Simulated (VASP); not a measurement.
Method: PBE GGA, VASP's PBE PAW potentials (set 64) (plane waves; VASP 6.6.1).

VASP ran on this input.

INCAR:
```
NELM  =  100   ! most electronic steps
LASPH  =  .TRUE.
LMAXMIX  =  4   ! l cut-off of mixed one-centre charges
LCHARG  =  .FALSE.
LWAVE  =  .FALSE.
PREC  =  Normal
NELMIN  =  4
GGA  =  PE   ! PBE
LORBIT  =  11
ALGO  =  Normal
SIGMA  =  0.1   ! width (eV)
ENCUT  =  450   ! plane-wave cut-off (eV)
DIPOL  =  0.5 0.5 0.5
LDIPOL  =  .TRUE.
ISMEAR  =  1   ! Methfessel-Paxton
LREAL  =  .FALSE.
IDIPOL  =  3
EDIFF  =  1E-6
LVHAR  =  .TRUE.
SYSTEM  =  ZrC(110) slab
```

File POSCAR:
```
ZrC(110) slab
1
    3.3310883571     0.0000000000     0.0000000000
    0.0000000000     4.7108701501     0.0000000000
    0.0000000000     0.0000000000    25.0279570396
Zr C
6 6
Direct
  0.0000000000   0.0000000000   0.3394776380
  0.5000000000   0.5000000000   0.3981861019
  0.0000000000   0.0000000000   0.4689745195
  0.5000000000   0.5000000000   0.5310254805
  0.0000000000   0.0000000000   0.6018138981
  0.5000000000   0.5000000000   0.6605223620
  0.5000000000   0.0000000000   0.3963640485
  0.0000000000   0.5000000000   0.3383406070
  0.5000000000   0.0000000000   0.5313541031
  0.0000000000   0.5000000000   0.4686458969
  0.5000000000   0.0000000000   0.6616593930
  0.0000000000   0.5000000000   0.6036359515
```

**KPOINTS**
```
Regular mesh
0
Gamma
  8 6 1
```

POTCAR, in this order: Zr_sv C (PBE.64 set). Program: vasp_std. Read from the step before: WAVECAR.

Output

OUTCAR:
```
 ion  position               nearest neighbor table
   1  0.000  0.000  0.339-   7 2.19   7 2.19   8 2.36   8 2.36   2 3.24   2 3.24   2 3.24   2 3.24
                             3 3.24
   2  0.500  0.500  0.398-   8 2.24   8 2.24   7 2.36   7 2.36  10 2.43  10 2.43   1 3.24   1 3.24
                             1 3.24   1 3.24   4 3.32   3 3.39   3 3.39   3 3.39   3 3.39
   3  0.000  0.000  0.469-   9 2.28   9 2.28  10 2.36  10 2.36   7 2.47   7 2.47   1 3.24   4 3.28
                             4 3.28   4 3.28   4 3.28   5 3.32   2 3.39   2 3.39   2 3.39   2 3.39
   4  0.500  0.500  0.531-  10 2.28  10 2.28   9 2.36   9 2.36  12 2.47  12 2.47   6 3.24   3 3.28
                             3 3.28   3 3.28   3 3.28   2 3.32   5 3.39   5 3.39   5 3.39   5 3.39
   5  0.000  0.000  0.602-  11 2.24  11 2.24  12 2.36  12 2.36   9 2.43   9 2.43   6 3.24   6 3.24
                             6 3.24   6 3.24   3 3.32   4 3.39   4 3.39   4 3.39   4 3.39
   6  0.500  0.500  0.661-  12 2.19  12 2.19  11 2.36  11 2.36   5 3.24   5 3.24   5 3.24   5 3.24
                             4 3.24
   7  0.500  0.000  0.396-   1 2.19   1 2.19   2 2.36   2 2.36   3 2.47   3 2.47
   8  0.000  0.500  0.338-   2 2.24   2 2.24   1 2.36   1 2.36
   9  0.500  0.000  0.531-   3 2.28   3 2.28   4 2.36   4 2.36   5 2.43   5 2.43
  10  0.000  0.500  0.469-   4 2.28   4 2.28   3 2.36   3 2.36   2 2.43   2 2.43
  11  0.500  0.000  0.662-   5 2.24   5 2.24   6 2.36   6 2.36
  12  0.000  0.500  0.604-   6 2.19   6 2.19   5 2.36   5 2.36   4 2.47   4 2.47
  LATTYP: Found a simple orthorhombic cell.
 ALAT       =     3.3310883571
 B/A-ratio  =     1.4142135077
 C/A-ratio  =     7.5134473651
 Subroutine PRICEL returns:
 Original cell was already a primitive cell.
 Subroutine GETGRP returns: Found  8 space group operations
The static configuration has the point symmetry C_2v.
 The point group associated with its full space group is D_2h.
The dynamic configuration has the point symmetry C_2v.
 Subroutine INISYM returns: Found  8 space group operations
 Subroutine IBZKPT returns following result:
 Found     20 irreducible k-points:

 Following reciprocal coordinates:
            Coordinates               Weight
  0.000000  0.000000  0.000000      1.000000
  0.125000  0.000000  0.000000      2.000000
  0.250000  0.000000  0.000000      2.000000
  0.375000  0.000000  0.000000      2.000000
  0.500000  0.000000  0.000000      1.000000
  0.000000  0.166667  0.000000      2.000000
  0.125000  0.166667  0.000000      4.000000
  0.250000  0.166667  0.000000      4.000000
  0.375000  0.166667  0.000000      4.000000
  0.500000  0.166667  0.000000      2.000000
  0.000000  0.333333  0.000000      2.000000
  0.125000  0.333333  0.000000      4.000000
  0.250000  0.333333  0.000000      4.000000
  0.375000  0.333333  0.000000      4.000000
  0.500000  0.333333  0.000000      2.000000
  0.000000  0.500000  0.000000      1.000000
  0.125000  0.500000  0.000000      2.000000
  0.250000  0.500000  0.000000      2.000000
  0.375000  0.500000  0.000000      2.000000
  0.500000  0.500000  0.000000      1.000000
   k-points           NKPTS =     20   k-points in BZ     NKDIM =     20   number of bands    NBANDS=     57
   number of dos      NEDOS =    301   number of ions     NIONS =     12
   total plane-waves  NPLWV =  60480
   dimension x,y,z NGX =    18 NGY =   24 NGZ =  140
   dimension x,y,z NGXF=    36 NGYF=   48 NGZF=  280
   ions per type =               6   6
   PREC   = normal    normal or accurate (medium, high low for compatibility)
   ISTART =      1    job   : 0-new  1-cont  2-samecut
   ICHARG =      0    charge: 1-file 2-atom 10-const
   ISPIN  =      1    spin polarized calculation?
   LNONCOLLINEAR =      F non collinear calculations
   LSORBIT =      F    spin-orbit coupling
   INIWAV =      1    electr: 0-lowe 1-rand  2-diag
   ENCUT  =  450.0 eV  33.07 Ry    5.75 a.u.   5.76  8.15 43.29*2*pi/ulx,y,z
   NELM   =    100;   NELMIN=  4; NELMDL=  0     # of ELM steps
   EDIFF  = 0.1E-05   stopping-criterion for ELM
   LREAL  =      F    real-space projection
   NLSPLINE    = F    spline interpolate recip. space projectors
   LMAXMIX     =    4 max onsite mixed and CHGCAR
   VOSKOWN=      0    Vosko Wilk Nusair interpolation
...
```

File OSZICAR:
```
       N       E                     dE             d eps       ncg     rms          rms(c)
DAV:   1    -0.110494506125E+03   -0.11049E+03   -0.30361E-04  2911   0.899E-02    0.267E-02
DAV:   2    -0.110494446575E+03    0.59550E-04   -0.65559E-04  2896   0.138E-01    0.236E-02
DAV:   3    -0.110494409898E+03    0.36677E-04   -0.11373E-04  2805   0.569E-02    0.583E-03
DAV:   4    -0.110494410600E+03   -0.70121E-06   -0.15631E-05  2477   0.125E-02    0.213E-03
DAV:   5    -0.110494410492E+03    0.10760E-06   -0.10128E-06  1656   0.432E-03
   1 F= -.11049441E+03 E0= -.11049392E+03  d E =-.148466E-02
```

File OUTCAR:
```
------------------------ aborting loop because EDIFF is reached ----------------------------------------
  FORCE on cell =-STRESS in cart. coord.  units (eV):
  Direction    XX          YY          ZZ          XY          YZ          ZX
  --------------------------------------------------------------------------------------
  Total        6.9311920     -8.2524254     -0.2128540      0.0000000      0.0000000      0.0000000
  in kB       28.2752091    -33.6650686     -0.8683200      0.0000000      0.0000000      0.0000000
  external PRESSURE =      -2.0860598 kB  Pullay stress =       0.0000000 kB
  volume of cell :      392.75
      direct lattice vectors                 reciprocal lattice vectors
     3.331088357  0.000000000  0.000000000     0.300202184  0.000000000  0.000000000
     0.000000000  4.710870150  0.000000000     0.000000000  0.212275008  0.000000000
     0.000000000  0.000000000 25.027957040     0.000000000  0.000000000  0.039955319
 POSITION                                       TOTAL-FORCE (eV/Angst)
 -----------------------------------------------------------------------------------
      0.00000      0.00000      8.49643         0.000000      0.000000     -0.006556
      1.66554      2.35544      9.96578         0.000000      0.000000      0.005380
      0.00000      0.00000     11.73747         0.000000      0.000000      0.006452
      1.66554      2.35544     13.29048         0.000000      0.000000     -0.006452
      0.00000      0.00000     15.06217         0.000000      0.000000     -0.005380
      1.66554      2.35544     16.53153         0.000000      0.000000      0.006556
      1.66554      0.00000      9.92018         0.000000      0.000000      0.002257
      0.00000      2.35544      8.46797         0.000000      0.000000     -0.000267
      1.66554      0.00000     13.29871         0.000000      0.000000     -0.017308
      0.00000      2.35544     11.72925         0.000000      0.000000      0.017308
      1.66554      0.00000     16.55998         0.000000      0.000000      0.000267
      0.00000      2.35544     15.10777         0.000000      0.000000     -0.002257
 -----------------------------------------------------------------------------------
    total drift:                                0.000000      0.000000      0.000000
  FREE ENERGIE OF THE ION-ELECTRON SYSTEM (eV)
  ---------------------------------------------------
  free  energy   TOTEN  =      -110.4944104920 eV

  energy  without entropy=     -110.4929258273  energy(sigma->0) =     -110.49391560

 total charge

# of ion       s       p       d       tot
------------------------------------------
    1        2.187   5.988   1.725   9.900
    2        2.180   6.042   1.657   9.879
    3        2.174   6.039   1.625   9.839
    4        2.174   6.039   1.625   9.839
    5        2.180   6.042   1.657   9.879
    6        2.187   5.988   1.725   9.900
    7        0.888   1.501   0.000   2.389
    8        0.911   1.392   0.000   2.303
    9        0.889   1.474   0.000   2.363
   10        0.889   1.474   0.000   2.363
   11        0.911   1.392   0.000   2.303
   12        0.888   1.501   0.000   2.389
--------------------------------------------------
tot         18.459  44.870  10.014  73.344
```
(Selected blocks of OUTCAR.)

At this cut-off the stress carries a Pulay error, which pulls relaxed volumes low.

The cell is a thin slab with vacuum, built from ZrC (rock salt): (110) face.
